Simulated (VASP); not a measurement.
VASP runs on HfAs (space group P6_3/mmc) share one base input (LDA (Ceperley-Alder, Perdew-Zunger), plane waves, VASP's LDA PAW potentials (set 64)) and change the settings named in each case.

**POSCAR**
```
HfAs
1
    3.7867000000     0.0000000000     0.0000000000
   -1.8933500000     3.2793780000     0.0000000000
    0.0000000000     0.0000000000    12.6822800000
Hf As
4 4
Direct
  0.3333330000   0.6666670000   0.3830700000
  0.6666670000   0.3333330000   0.6169300000
  0.6666670000   0.3333330000   0.8830700000
  0.3333330000   0.6666670000   0.1169300000
  0.6666670000   0.3333330000   0.2500000000
  0.3333330000   0.6666670000   0.7500000000
  0.0000000000   0.0000000000   0.5000000000
  0.0000000000   0.0000000000   0.0000000000
```

**KPOINTS**
```
Automatic mesh
0
Gamma
5 5 2
0 0 0
```

### INCAR
```
ISIF  =  2   ! forces and stress, cell fixed
NELM  =  100
PREC  =  Accurate
SYSTEM  =  HfAs
ENCUT  =  300   ! plane-wave cut-off (eV)
ISMEAR  =  -1   ! Fermi-Dirac
EDIFF  =  1E-6   ! SCF stop (eV)
LCHARG  =  .FALSE.
LASPH  =  .TRUE.
LWAVE  =  .FALSE.
ALGO  =  Normal   ! blocked Davidson
LMAXMIX  =  6   ! l cut-off of mixed one-centre charges
LREAL  =  .FALSE.   ! projection in real space or not
SIGMA  =  0.1
```

POTCAR, in this order: Hf_pv As (LDA.64 set). Program: vasp_std.

```json
[
 {"change": "base run", "E(σ→0) (eV/atom)": "-9.1211", "pressure (GPa)": "-5.74", "−TS (eV)": "-0.0906"},
 {"change": "GGA = PS, POTCAR Hf_pv As (PBE.64 set)", "E(σ→0) (eV/atom)": "-8.8528", "pressure (GPa)": "-2.76", "−TS (eV)": "-0.0883"},
 {"change": "GGA_COMPAT = .FALSE., LNONCOLLINEAR = .TRUE., LSORBIT = .TRUE., MAGMOM = 0.0 0.0 0.0 0.0 0.0 0.0 0.0 0.0 0.0 0.0 0.0 0.0 0.0 0.0 0.0 0.0 0.0 0.0 0.0 0.0 0.0 0.0 0.0 0.0, program vasp_ncl", "E(σ→0) (eV/atom)": "-9.4802", "pressure (GPa)": "___", "−TS (eV)": "___"},
 {"change": "KPOINTS 7×7×2 Γ-centred mesh", "E(σ→0) (eV/atom)": "-9.1234", "pressure (GPa)": "-5.75", "−TS (eV)": "-0.0976"}
]
```

Task: Some entries are withheld; supply them.

Result: 
- GGA_COMPAT = .FALSE., LNONCOLLINEAR = .TRUE., LSORBIT = .TRUE., MAGMOM = 0.0 0.0 0.0 0.0 0.0 0.0 0.0 0.0 0.0 0.0 0.0 0.0 0.0 0.0 0.0 0.0 0.0 0.0 0.0 0.0 0.0 0.0 0.0 0.0, program vasp_ncl, pressure (GPa): -5.72
- GGA_COMPAT = .FALSE., LNONCOLLINEAR = .TRUE., LSORBIT = .TRUE., MAGMOM = 0.0 0.0 0.0 0.0 0.0 0.0 0.0 0.0 0.0 0.0 0.0 0.0 0.0 0.0 0.0 0.0 0.0 0.0 0.0 0.0 0.0 0.0 0.0 0.0, program vasp_ncl, −TS (eV): -0.0810

Energies of different potentials or functionals have different zeros.  Unless said otherwise, spin-orbit coupling is left out, though it shifts the bands of the heavy elements here. At 300 eV the pressure can carry a Pulay error. The denser k-mesh moves the pressure and −TS by about as much as spin-orbit coupling does, so the small shifts of these two with spin-orbit coupling aren't converged at 5×5×2.

Left out are runs that ran out of time, are held back, or changed the cell or the kind of run, fixed moments of cells without a moment, rows past the twelfth, gaps on odd meshes, pressures of charged cells and columns that move by less than the noise.

The structure comes from a computed database's HfAs entry; how it stands against other phases isn't given here. The cell was not relaxed at this level.
